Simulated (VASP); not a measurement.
Calculation: PBEsol GGA, VASP's PBE PAW potentials (set 64) (plane waves; VASP).

Input for VASP

INCAR:
```
! general
SYSTEM  = GaSe
PREC    = Accurate
ENCUT   = 400
LREAL   = F   ! projection in real space or not
LASPH   = T   ! aspherical one-centre terms

! electronic loop
EDIFF   = 1E-6
NELM    = 100
ALGO    = Normal
LMAXMIX = 4   ! l cut-off of mixed one-centre charges

! smearing
ISMEAR  = 0
SIGMA   = 0.05

! functional
GGA     = PS   ! PBEsol

! ions
IBRION  = 2   ! conjugate gradients
NSW     = 60   ! most ionic steps
ISIF    = 3   ! ions, shape and volume
EDIFFG  = -0.02

! output
LWAVE   = F
LCHARG  = F
```

File POSCAR:
```
GaSe
1
    3.7571824711     0.0000000000     0.0000000000
   -1.8785912355     3.2538150147     0.0000000000
    0.0000000000     0.0000000000    16.5223325056
Ga Se
4 4
Direct
  0.3333330000   0.6666670000   0.1765200329
  0.6666670000   0.3333330000   0.8234799671
  0.6666670000   0.3333330000   0.6765200329
  0.3333330000   0.6666670000   0.3234799671
  0.3333330000   0.6666670000   0.6057757345
  0.6666670000   0.3333330000   0.3942242655
  0.6666670000   0.3333330000   0.1057757345
  0.3333330000   0.6666670000   0.8942242655
```

### KPOINTS
```
Automatic mesh
0
Gamma
 6 6 2
```

POTCAR, in this order: Ga_d Se (PBE.64 set). Program: vasp_std.

Energy and stress use the plane-wave basis of the starting cell. Without a dispersion term in the relaxation, distances and binding between the weakly bound layers, chains or molecules are unreliable, and so is what depends on them.

Q: Predict the energy per atom (σ→0), volume per atom, band gap (on the k-mesh).

A: 
* **energy per atom (σ→0)**: -4.153 eV/atom
* **band gap (on the k-mesh)**: 0.93 eV
* **volume per atom**: 24.59 Å^3/atom

**OSZICAR**
```
...
       N       E                     dE             d eps       ncg     rms          rms(c)
DAV:   1    -0.332294471620E+02   -0.41151E-02   -0.39792E-01  1602   0.456E+00    0.475E-01
DAV:   2    -0.332266350248E+02    0.28121E-02   -0.33784E-02  1610   0.194E+00    0.203E-01
DAV:   3    -0.332257163715E+02    0.91865E-03   -0.45621E-03  1950   0.461E-01    0.691E-02
DAV:   4    -0.332255923116E+02    0.12406E-03   -0.67540E-04  1529   0.142E-01    0.196E-02
DAV:   5    -0.332255936466E+02   -0.13350E-05   -0.55609E-05  1799   0.363E-02    0.480E-03
DAV:   6    -0.332255936268E+02    0.19771E-07   -0.61999E-06  1263   0.177E-02
  17 F= -.33225594E+02 E0= -.33225594E+02  d E =-.261419E-03
```

The structure comes from a computed database's GaSe entry (P6_3/mmc). This run relaxes it. Symmetry was kept, so distortions that lower it aren't found. The start is the result of an earlier pass.
